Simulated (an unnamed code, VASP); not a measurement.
# TaN (TaN strained to the junction's net) in two plane-wave programs

Aim: how closely do two programs agree when they are given the same cell, functional and k mesh? The cell is generated by rule, not measured, and may not be a known phase. The structure shown is the end of the unnamed-code relaxation below.

Main program and level: unnamed code; plane waves, with VASP 6.6.1 beside it; PBE.

### 1. Set-up

Symmetry: I4/mmm, No. 139, tetragonal system. The conventional cell has a = 3.094 Å, b = 3.094 Å, c = 4.434 Å, α = 90.00°, β = 90.00°, γ = 90.00°. Nearest to N lie 6 Ta at 2.19 to 2.22 Å. Nearest to Ta lie 6 N at 2.19 to 2.22 Å. Farther neighbours and most contacts between anions are not listed.

### 2. The unnamed code: relaxation, PBE

The unnamed code runs on its default PAW (the set named soft_2) files.

This run makes the geometry at which the two programs are then compared.

input.yaml reads:

```yaml
crystal:
  lattice:
    - [3.094, 0.0, 0.0]
    - [0.0, 3.094, 0.0]
    - [0.0, 0.0, 4.4510962666]
  atoms:
    - { symbol: "N", position: [0.0, 0.0, 0.0] }
    - { symbol: Ta, position: [0.5, 0.5, 0.0] }
    - { symbol: "N", position: [0.5, 0.5, 0.5] }
    - { symbol: Ta, position: [0.0, 0.0, 0.5] }
kpoints:
  mp_grid: { grid: [12, 12, 7] }
scf:
  occupations: { method: fermi_dirac, width: 0.1 }
  max_iter: 150
hamiltonian:
  xc: pbe
relax:
  f_tol: 0.01
  max_steps: 40
  cell: { fix: [a, b, angles] }
```

Started as:

```console
$ dft run input.yaml --threads 4 --pin off --max-ram 12288MiB --backend cpu --events-out ev --progress --plain --runs-dir out
```

Numbers of over 12 decimals in the logs are rounded to 6 here.

What it wrote:

```text
Engine: dft, aarch64-unknown-linux-gnu
Pseudopotentials: kind: paw
Pseudopotential: N, paw, valence charge 5, recommended cutoff 420 eV (normal), N.paw
Pseudopotential: Ta, paw, valence charge 13, recommended cutoff 420 eV (normal), Ta.paw
Functional definition: PBE
  parameter kappa = 0.804
  parameter beta = 0.066725
  exchange = pbe_x(kappa = kappa, mu = beta*pi^2/3)
  correlation = pbe_c(beta = beta)
Crystal: 4 atoms, lattice volume = 42.610 Å³
Basis set: ecut = 420 eV, 831 PW (Γ), exchange–correlation on 48×48×60 points (8 copies of the dense FFT grid, shifted against one another)
Bands: 22, of which v1, the nominal top of the filled ones, is band 18 counted from 1 (17 counted from 0)
Symmetry: 32 space group operations
Space group: I4/mmm (ITA 139), of the structure as read, at distance tolerance 3.5e-5 Å
k-points: 112 of 1008
Non-local potential: N, projectors of the file, l = 0: 2, l = 1: 2, l = 2: 1
Non-local potential: Ta, projectors of the file, l = 0: 3, l = 1: 2, l = 2: 2, l = 3: 1
PAW form: soft (Blöchl's): semilocal exchange-correlation on the pseudo side does not see the compensation charge
PAW one-centre angular grid: N, 110 points (default); XC on 64 Gauss nodes
PAW one-centre angular grid: Ta, 590 points (default); XC on 64 Gauss nodes
Initial density: superposition of atomic densities (neutral atoms: chi_scale 0, normalization atom), corrected by the library's trained network
Initial wavefunctions: pseudopotential atomic-orbital guess
Functional: x = pbe(κ = 0.804, μ = 0.219515), c = pbe(β = 0.066725)
SCF iter   1: F=—  HF=-20635.847563 eV  |F-HF|=—  |Δ(HF+E_count)|=         —  Δρ=2.12e-3  dr2=1.34e-3  ethr=1.77e-3  ⟨swp⟩=5.3  Hψ=23394  notcnv=0  defer=4
automatic band count: the SCF goes on with 26 bands, as 22 were too few: the levels above may hold too much charge
preconditioner: auto → Kerker (q_TF=auto, 2.653 Å⁻¹)  [metal: Δε(μ)=0.007 eV  Ē_g=11.022 eV  σ=0.100 eV  W_gap=0.02  n_scr=14 (ndim 8)  ℏωp=25.4 eV  f_vac=0.000  D(μ)=1.73/eV (n_scr^D=14)]
SCF iter   2: F=—  HF=-20635.847347 eV  |F-HF|=—  |Δ(HF+E_count)|=   2.16e-4  Δρ=1.10e-3  dr2=3.13e-4  ethr=3.71e-6  ⟨swp⟩=2.0  Hψ=4700  notcnv=0
SCF iter   3: F=—  HF=-20635.847529 eV  |F-HF|=—  |Δ(HF+E_count)|=   1.82e-4  Δρ=1.91e-4  dr2=1.16e-5  ethr=8.71e-7  ⟨swp⟩=2.2  Hψ=4019  notcnv=0
SCF iter   4: F=—  HF=-20635.847704 eV  |F-HF|=—  |Δ(HF+E_count)|=   1.75e-4  Δρ=6.06e-5  dr2=7.77e-7  ethr=3.24e-8  ⟨swp⟩=2.2  Hψ=4397  notcnv=0
iter 5 did not close the SCF: its close was put off for the readings that it lacked (scf_convergence_deferred on its scf_iter line)
SCF iter   5: F=-20635.847705 eV  HF=-20635.847704 eV  |F-HF|=6.21e-9  |Δ(HF+E_count)|=   7.96e-8  Δρ=6.41e-6  dr2=7.99e-9  ethr=2.16e-9  ⟨swp⟩=2.1  Hψ=4918  notcnv=0
SCF iter   6: F=-20635.847705 eV  HF=-20635.847705 eV  |F-HF|=2.15e-10  |Δ(HF+E_count)|=   6.97e-9  Δρ=1.54e-6  dr2=5.58e-10  ethr=2.22e-11  ⟨swp⟩=2.0  Hψ=8273  notcnv=0
SCF 1 converged in 6 iterations: F = -20635.847705 eV  dr2 = 5.58e-10
  greatest PAW one-centre occupation: 0.999 electrons in one spin orbital (limit 2), on the Ta atom at site 3 (counted from 0), in its partial waves of l = 0
relax step   1: F+E_penalty+E_count = -20635.84770450 eV  Δ(F+E_penalty+E_count) = +0.000e0 eV  max|allowed force component| = 9.368e-30 eV/Å  Δτ_max = 0.0000 Å  P = +4.117 GPa  Ω = 42.610 Å³  fix = [a, b, alpha, beta, gamma]  reactions: a +7.453, b +7.453 GPa  (6 SCF iters, dr2 threshold 1.00e-7 eV, accepted)
[...]
relax step   2: F+E_penalty+E_count = -20635.84951003 eV  Δ(F+E_penalty+E_count) = -1.806e-3 eV  max|allowed force component| = 5.041e-30 eV/Å  Δτ_max = 0.0000 Å  P = +5.416 GPa  Ω = 42.441 Å³  energy of the carried Pulay correction = +5.240e-4 eV  fix = [a, b, alpha, beta, gamma]  reactions: a +8.047, b +8.047 GPa  (6 SCF iters, dr2 threshold 4.00e-7 eV, accepted)
[...]
relax step   3: F+E_penalty+E_count = -20635.84948474 eV  Δ(F+E_penalty+E_count) = +2.529e-5 eV  max|allowed force component| = 2.490e-30 eV/Å  Δτ_max = 0.0000 Å  P = +5.341 GPa  Ω = 42.451 Å³  energy of the carried Pulay correction = +4.943e-4 eV  fix = [a, b, alpha, beta, gamma]  reactions: a +8.014, b +8.014 GPa  (6 SCF iters, dr2 threshold 5.87e-8 eV, accepted)
[...]
relax step   4: F+E_penalty+E_count = -20635.84906030 eV  Δ(F+E_penalty+E_count) = +4.244e-4 eV  max|allowed force component| = 4.142e-30 eV/Å  Δτ_max = 0.0000 Å  P = +5.324 GPa  Ω = 42.451 Å³  fix = [a, b, alpha, beta, gamma]  reactions: a +8.003, b +8.003 GPa  stress off target by 3.42e-2 GPa on what of the cell is left free  SCF on the basis re-selected at this cell (its energy is not comparable with the rows above)  (9 SCF iters)
basis re-selected at this cell: Δ(F+E_penalty+E_count) = +4.244e-4 eV, ΔP = -0.017 GPa vs the last step (what re-selecting the basis moved, of the pressure what is left beyond the Pulay correction that the steps carried, after the strain that the cell walked since its last selection, with what the two solves' SCF thresholds leave and, on support functions, any second-order correction that the steps lacked; it is no m [...]
SCF converged after 9 iterations
Free energy (F): -20635.849060 eV
Harris-Foulkes:  -20635.849060 eV  (|F-HF|=1.46e-11)
Internal energy: -20635.794083 eV  (E = F + TS)
E sigma→0 (E₀):  -20635.821572 eV
Entropy (-TS):   -0.054977 eV (-13.744 meV/atom)
Fermi energy:    21.732494 eV
--- Per-component energies (eV) ---
  E_band       = -86.873423
  E_kinetic    = 1003.168982
  E_local      = -1164.310035  (includes V_loc(G=0)·N_el)
  E_nonlocal   = 120.108976
  E_hartree    = 392.769219
  E_xc         = -560.603294
  E_vxc        = -565.763491  (∫ρ·V_xc dr)
  E_paw        = -17048.817176  (= ΣΔE_a)
  E_vpaw       = -265.616715  (= ΣTr[D̂ρ^β])
  E_aug_tail   = 0.000421  (compensation charges beyond the density's cutoff)
  E_ewald      = -3378.111176
  E_smearing   = -0.054977  (= −TS)
  E_closure    = 0.000000  (closes the sum)
  Σ components = -20635.849060   (vs F -20635.849060, Δ=0.00e0)
--- Forces (eV/Å), atoms counted from 1 ---
  atom   1  N     -0.00000000     0.00000000     0.00000000
  atom   2  Ta     0.00000000     0.00000000     0.00000000
  atom   3  N      0.00000000     0.00000000     0.00000000
  atom   4  Ta     0.00000000     0.00000000     0.00000000
  max |Σ_I F_I| component: 1.50e-29 eV/Å
--- Stress (GPa, compression-positive) ---
        8.002812       0.000000       0.000000
        0.000000       8.002812       0.000000
        0.000000       0.000000      -0.034248
  P = ⅓ Tr σ = 5.3238 GPa (53.238 kbar)
--- Relaxed structure (3 steps of the walk, 3 accepted, 1 SCFs on fresh bases) ---
  F+E_penalty+E_count = -20635.84906030 eV   max|allowed force component| = 4.142e-30 eV/Å   (the final SCF, on the basis selected at the relaxed cell)
  cell:  # Å, volume = 42.4507 Å³
    - [3.094, 0, 0.0]
    - [0, 3.094, 0.0]
    - [0.0, 0.0, 4.434491]
  atoms:
    - { symbol: N, position: [0.0, 0.0, 0.0] }
    - { symbol: Ta, position: [0.5, 0.5, 0.0] }
    - { symbol: N, position: [0.5, 0.5, 0.5] }
    - { symbol: Ta, position: [0.0, 0.0, 0.5] }
```

Wall time 5 s (4 threads of Arm Neoverse V2, shared host); peak memory 0.41 GiB.

### 3. VASP: single point, PBE

The same cell, functional, mesh and smearing now go to VASP, with its own data sets.

Lines of VASP's logs that name or quote its potential files are left out.

INCAR reads:

```
SYSTEM = TaN
PREC = Accurate
ENCUT = 600
EDIFF = 1E-06
NELM = 120
ISMEAR = -1
SIGMA = 0.1
LREAL = .FALSE.
ALGO = Normal
GGA = PE
NBANDS = 22
LASPH = .TRUE.
LORBIT = 11
LWAVE = .FALSE.
LCHARG = .FALSE.
ISIF = 2
GGA_COMPAT = .FALSE.
```

POSCAR reads:

```
TaN
1.0
    3.0940000000      0.0000000000      0.0000000000
    0.0000000000      3.0940000000      0.0000000000
    0.0000000000      0.0000000000      4.4344909971
N Ta
2 2
Direct
    0.0000000000      0.0000000000      0.0000000000
    0.5000000000      0.5000000000      0.5000000000
    0.5000000000      0.5000000000      0.0000000000
    0.0000000000      0.0000000000      0.5000000000
```

KPOINTS reads:

```
Automatic mesh
0
Gamma
12 12 7
0 0 0
```

Potentials, in the order of the species: N and Ta_pv (PBE family, release 64).

Started as:

```console
$ mpirun -np 1 vasp_std
```

What it wrote:

```text
[banner, memory and clock lines left out]
running    1 mpi-ranks, on    1 nodes
 distrk:  each k-point on    1 cores,    1 groups
 distr:  one band on    1 cores,    1 groups

 POSCAR found type information on POSCAR N Ta
 POSCAR found :  2 types and       4 ions
 LDA part: xc-table for (Slater+PW92), standard interpolation
 POSCAR, INCAR and KPOINTS ok, starting setup
 FFT: planning ... GRIDC
 FFT: planning ... GRID_SOFT
 FFT: planning ... GRID
 WAVECAR not read
 entering main loop
       N       E                     dE             d eps       ncg     rms          rms(c)
DAV:   1     0.279161846452E+03    0.27916E+03   -0.19448E+04  4928   0.173E+03
DAV:   2    -0.345213790131E+02   -0.31368E+03   -0.30094E+03  5730   0.462E+02
DAV:   3    -0.494518776802E+02   -0.14930E+02   -0.14418E+02  6346   0.932E+01
DAV:   4    -0.497195361170E+02   -0.26766E+00   -0.26507E+00  6020   0.119E+01
DAV:   5    -0.497257191828E+02   -0.61831E-02   -0.61779E-02  6296   0.136E+00    0.342E+01
DAV:   6    -0.438560773134E+02    0.58696E+01   -0.29597E+01  5894   0.370E+01    0.150E+01
DAV:   7    -0.437195636453E+02    0.13651E+00   -0.13582E+00  5768   0.772E+00    0.877E+00
DAV:   8    -0.436770594381E+02    0.42504E-01   -0.22403E-01  5920   0.351E+00    0.860E-01
DAV:   9    -0.436683002652E+02    0.87592E-02   -0.41767E-02  5922   0.117E+00    0.224E-01
DAV:  10    -0.436682814894E+02    0.18776E-04   -0.37020E-03  6094   0.534E-01    0.922E-02
DAV:  11    -0.436681194105E+02    0.16208E-03   -0.48026E-04  6100   0.162E-01    0.203E-02
DAV:  12    -0.436681181979E+02    0.12126E-05   -0.62942E-05  6130   0.528E-02    0.614E-03
DAV:  13    -0.436681172851E+02    0.91276E-06   -0.29070E-06  5454   0.115E-02
   1 F= -.43668117E+02 E0= -.43640624E+02  d E =-.549861E-01
```

From OUTCAR (step 3):

```text
ion  position               nearest neighbor table
   1  0.000  0.000  0.000-   3 2.19   3 2.19   3 2.19   3 2.19   4 2.22   4 2.22
   2  0.500  0.500  0.500-   4 2.19   4 2.19   4 2.19   4 2.19   3 2.22   3 2.22
   3  0.500  0.500  0.000-   1 2.19   1 2.19   1 2.19   1 2.19   2 2.22   2 2.22   4 3.11   4 3.11
                             4 3.11   4 3.11   4 3.11   4 3.11   4 3.11   4 3.11
   4  0.000  0.000  0.500-   2 2.19   2 2.19   2 2.19   2 2.19   1 2.22   1 2.22   3 3.11   3 3.11
                             3 3.11   3 3.11   3 3.11   3 3.11   3 3.11   3 3.11

  LATTYP: Found a simple tetragonal cell.
 ALAT       =     3.0940000000
 C/A-ratio  =     1.4332550088

 Subroutine GETGRP returns: Found 16 space group operations
 (whereof 16 operations were pure point group operations)

The static configuration has the point symmetry D_4h.

 Found    112 irreducible k-points:

   k-points           NKPTS =    112   k-points in BZ     NKDIM =    112   number of bands    NBANDS=     22

   dimension x,y,z NGX =    28 NGY =   28 NGZ =   36
   dimension x,y,z NGXF=    56 NGYF=   56 NGZF=   72

   ENCUT  =  600.0 eV  44.10 Ry    6.64 a.u.   6.18  6.18  8.86*2*pi/ulx,y,z

   NELECT =      32.0000    total number of electrons

 k-points in reciprocal lattice and weights: Automatic mesh
   0.00000000  0.00000000  0.00000000       0.001
   0.08333333  0.00000000  0.00000000       0.004
   0.16666667  0.00000000  0.00000000       0.004
   0.25000000  0.00000000  0.00000000       0.004
   0.33333333  0.00000000  0.00000000       0.004
   0.41666667  0.00000000  0.00000000       0.004
   0.50000000  0.00000000  0.00000000       0.002
   0.08333333  0.08333333  0.00000000       0.004
   0.16666667  0.08333333  0.00000000       0.008
[...]
0.50000000  0.41666667  0.42857143       0.008
   0.50000000  0.50000000  0.42857143       0.002

 average (electrostatic) potential at core
       1 -61.2360       2 -61.2360       3 -34.7999       4 -34.7999

 E-fermi :   9.5481

 k-point     1 :       0.0000    0.0000    0.0000
  band No.  band energies     occupation
    ...
     15       5.7514      2.00000
     16       7.3520      2.00000
     17       7.5122      2.00000
     18       7.5122      2.00000
     19       9.4986      1.24257
     20       9.7278      0.28443
     21      11.1445      0.00000
     22      11.6867      0.00000

 k-point     2 :       0.0833    0.0000    0.0000
  band No.  band energies     occupation
    ...
     14       5.3951      2.00000
     15       5.4216      2.00000
     16       7.5904      2.00000
     17       7.7070      2.00000
     18       7.7425      2.00000
     19       9.6658      0.47122
     20      10.3697      0.00054
     21      11.5625      0.00000
     22      12.1289      0.00000

 k-point     3 :       0.1667    0.0000    0.0000
  band No.  band energies     occupation
    ...
     14       4.8322      2.00000
     15       6.2386      2.00000
     16       7.8227      2.00000
     17       8.1157      2.00000
     18       8.4957      1.99995
     19       9.9933      0.02303
     20      11.7838      0.00000
     21      12.6064      0.00000
     22      12.6295      0.00000

  Total        2.3193931      2.3193931      0.1833996      0.0000000      0.0000000      0.0000000
  in kB       87.5387897     87.5387897      6.9218895      0.0000000      0.0000000      0.0000000
  external PRESSURE =      60.6664897 kB  Pullay stress =       0.0000000 kB

  energy-cutoff  :      600.00
  volume of cell :       42.45
      direct lattice vectors                 reciprocal lattice vectors
     3.094000000  0.000000000  0.000000000     0.323206206  0.000000000  0.000000000
     0.000000000  3.094000000  0.000000000     0.000000000  0.323206206  0.000000000
     0.000000000  0.000000000  4.434490997     0.000000000  0.000000000  0.225505024

 POSITION                                       TOTAL-FORCE (eV/Angst)
 -----------------------------------------------------------------------------------
      0.00000      0.00000      0.00000        -0.000000     -0.000000     -0.000000
      1.54700      1.54700      2.21725        -0.000000     -0.000000      0.000000
      1.54700      1.54700      0.00000         0.000000      0.000000     -0.000000
      0.00000      0.00000      2.21725        -0.000000     -0.000000     -0.000000
 -----------------------------------------------------------------------------------
    total drift:                                0.000000      0.000000      0.000000

  FREE ENERGIE OF THE ION-ELECTRON SYSTEM (eV)
  ---------------------------------------------------
  free  energy   TOTEN  =       -43.6681172851 eV

  energy  without entropy=      -43.6131312096  energy(sigma->0) =      -43.64062425

 total charge
# of ion       s       p       d       tot
------------------------------------------
    1        1.227   2.534   0.000   3.761
    2        1.227   2.534   0.000   3.761
    3        0.274   6.222   2.453   8.949
    4        0.274   6.222   2.453   8.949
--------------------------------------------------
tot          3.002  17.513   4.906  25.421

[... 3 further parts left out ...]
```

The run ends at a pressure of 6.07 GPa.

### 4. Differences

Known differences besides the potentials themselves: the data sets hold 36 valence electrons in the unnamed code (on its default PAW (the set named soft_2) files) and 32 in VASP; the cutoff is 420 eV in the unnamed code and 600 eV in VASP; the unnamed code's pressure holds a Pulay correction, VASP's none. Total energies have different zeros and are not compared.

Compared:

| quantity | unnamed code | VASP | difference |
| --- | --- | --- | --- |
| pressure (GPa) | 5.32 | 6.07 | -0.74 |

### 5. Outcome

* difference in pressure (single point, PBE): -0.74 GPa

In words: The difference in pressure is -0.74 GPa (single point, PBE), within the 1 GPa picked in this series as the mark of a large difference. The data sets hold unlike numbers of valence electrons (36 in the unnamed code and 32 in VASP), so part of the differences may come from the potentials. Such differences can come from data sets, numerical settings and the points named under the comparisons, not from the functional's error against experiment.

[Lines on the potential files, build, host, timing and source positions are cut from VASP's logs without a mark.]

[Logs are printed without paths, hosts, clocks, repeated set-up lines and the standing remarks that a program may print on its own settings, such as how far it seeks lower states.]

[Hosts, paths, dates, database ids (printed as entryN), source tags and the programs' standing remarks are cut or masked in the printed files.]

[VASP runs that did not converge can be left out without a line of their own.]
